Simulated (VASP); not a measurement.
# A VASP 6.6.1 single-point calculation on SnSe

INCAR

```
NBANDS = 17
NSW = 0
ISIF = 2
SIGMA = 0.02
ISMEAR = -1
PREC = Accurate
EDIFF = 1E-7
ENCUT = 520
LREAL = .FALSE.
NELM = 67
IBRION = -1
LCHARG = .FALSE.
LASPH = .TRUE.
GGA = PE
LWAVE = .FALSE.
```

KPOINTS

```
KPOINTS created by Atomic Simulation Environment
0
Gamma
1 1 1
0 0 0
```

POSCAR

```
Sn Se
 1.0000000000000000
     0.0000000000000000    3.0510475958000001    3.0021131514000001
     3.0510475958000001    0.0000000000000000    3.0021131514000001
     3.0510475958000001    3.0510475958000001    0.0000000000000000
 Sn  Se
   1   1
Cartesian
  0.0000000000000000  0.0000000000000000  0.0000000000000000
  3.0510475958000001  3.0510475958000001  3.0021131513999997
```

The recommended PBE PAW datasets give the neutral cell 20 valence electrons.

Command

```
mpirun -np 1 vasp_std
```

OSZICAR

```
N       E                     dE             d eps       ncg     rms          rms(c)
DAV:   1     0.142604894166E+03    0.14260E+03   -0.10333E+04    34   0.159E+03
DAV:   2     0.698627103017E+01   -0.13562E+03   -0.13210E+03    34   0.326E+02
DAV:   3    -0.409898737490E+01   -0.11085E+02   -0.11022E+02    42   0.879E+01
DAV:   4    -0.434622704382E+01   -0.24724E+00   -0.24719E+00    35   0.148E+01
DAV:   5    -0.435381013305E+01   -0.75831E-02   -0.75826E-02    44   0.247E+00    0.755E+00
DAV:   6    -0.286091560512E+01    0.14929E+01   -0.46534E+00    44   0.863E+00    0.413E+00
DAV:   7    -0.289898613059E+01   -0.38071E-01   -0.66164E-01    36   0.345E+00    0.155E+00
DAV:   8    -0.294043769368E+01   -0.41452E-01   -0.66199E-02    34   0.189E+00    0.695E-01
DAV:   9    -0.295568919867E+01   -0.15252E-01   -0.28460E-02    36   0.824E-01    0.233E-01
DAV:  10    -0.295574343012E+01   -0.54231E-04   -0.64200E-04    36   0.163E-01    0.148E-01
DAV:  11    -0.295608505994E+01   -0.34163E-03   -0.69268E-04    36   0.167E-01    0.297E-02
DAV:  12    -0.295610315540E+01   -0.18095E-04   -0.10607E-04    36   0.443E-02    0.150E-02
DAV:  13    -0.295610682334E+01   -0.36679E-05   -0.11716E-05    44   0.231E-02    0.451E-03
DAV:  14    -0.295610701101E+01   -0.18766E-06   -0.62111E-07    36   0.518E-03    0.326E-03
DAV:  15    -0.295610744230E+01   -0.43129E-06   -0.70193E-07    36   0.557E-03    0.578E-04
DAV:  16    -0.295610740900E+01    0.33295E-07   -0.24599E-08    20   0.133E-03
   1 F= -.29561074E+01 E0= -.29561074E+01  d E =-.359589E-11
```

It converged. Results: gap between bands v and c on the k mesh 5.45 eV; least direct gap on the k mesh 5.45 eV; pressure 28.2 GPa. Band v is the last that the valence electrons fill when counted band by band, and c is the next.

**Question.** What is wrong with this input?

**Answer.** One k point for a small cell. On sound settings PBE gives a gap of 0.48 eV on its mesh and a pressure of -0.3 GPa for the intended cell. This run's energy (σ→0) differs from it by 2631 meV an atom.

Cost: the VASP run behind this (2 atoms in its input) took 6.2 s (wall time) on one MPI rank of Intel Xeon Platinum 8488C. The host was shared with other jobs, which can slow a run.
